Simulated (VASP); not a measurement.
Data:

```
V
1.0
   -1.45989     1.45989     1.45989
    1.45989    -1.45989     1.45989
    1.45989     1.45989    -1.45989
V
1
Direct
  0.00000   0.00000   0.00000
```

Level of theory: LDA (Ceperley-Alder, Perdew-Zunger), VASP's LDA PAW potentials (set 64) (plane waves; VASP). Run with 480 eV cut-off, 20×20×20 Γ-centred mesh, first-order Methfessel-Paxton smearing of 0.10 eV, potentials V_sv.

Each row applies one change to this cell, which was relaxed at other settings and keeps the small stress of the first row; at a fixed cut-off the stress holds a Pulay part, so it need not integrate to ΔE exactly. Stress is in GPa, positive when the cell is compressed.

| change | ΔE (meV/atom) | σxx | σyy | σzz | largest shear component, with its sign (GPa) | largest force (eV/Å) |
|---|---|---|---|---|---|---|
| none | 0.0 | 1.57 | 1.57 | 1.57 | 0.00 | 0.000 |
| biaxial strain of +0.5 % in the xy plane | -0.6 | -0.80 | -0.80 | -0.02 | 0.00 | 0.000 |
| biaxial strain of -0.5 % in the xy plane | 2.5 | 4.06 | 4.06 | 3.25 | 0.00 | 0.000 |
| biaxial strain of +1.0 % in the xy plane | 0.6 | -3.08 | -3.08 | -1.54 | 0.00 | 0.000 |
| biaxial strain of -1.0 % in the xy plane | 7.0 | 6.65 | 6.65 | 5.02 | 0.00 | 0.000 |
| biaxial strain of +1.5 % in the xy plane | 3.6 | -5.28 | -5.28 | -2.98 | 0.00 | 0.000 |
| biaxial strain of -1.5 % in the xy plane | 13.4 | 9.33 | 9.33 | 6.88 | 0.00 | 0.000 |
| biaxial strain of +2.0 % in the xy plane | 8.2 | -7.39 | -7.39 | -4.37 | 0.00 | 0.000 |
| biaxial strain of -2.0 % in the xy plane | 22.0 | 12.15 | 12.15 | 8.80 | 0.00 | 0.000 |
| biaxial strain of +2.5 % in the xy plane | 14.6 | -9.38 | -9.38 | -5.72 | 0.00 | 0.000 |
| biaxial strain of -2.5 % in the xy plane | 32.6 | 15.13 | 15.13 | 10.76 | 0.00 | 0.000 |
| biaxial strain of +3.0 % in the xy plane | 22.5 | -11.27 | -11.27 | -7.04 | 0.00 | 0.000 |
| biaxial strain of -3.0 % in the xy plane | 45.6 | 18.31 | 18.31 | 12.72 | 0.00 | 0.000 |

Failed runs are left out, and for metals the shear rows, which the mesh's noise covers.

The compound is V in the bcc structure. The run is not spin-polarised, so no magnetic state was tried.
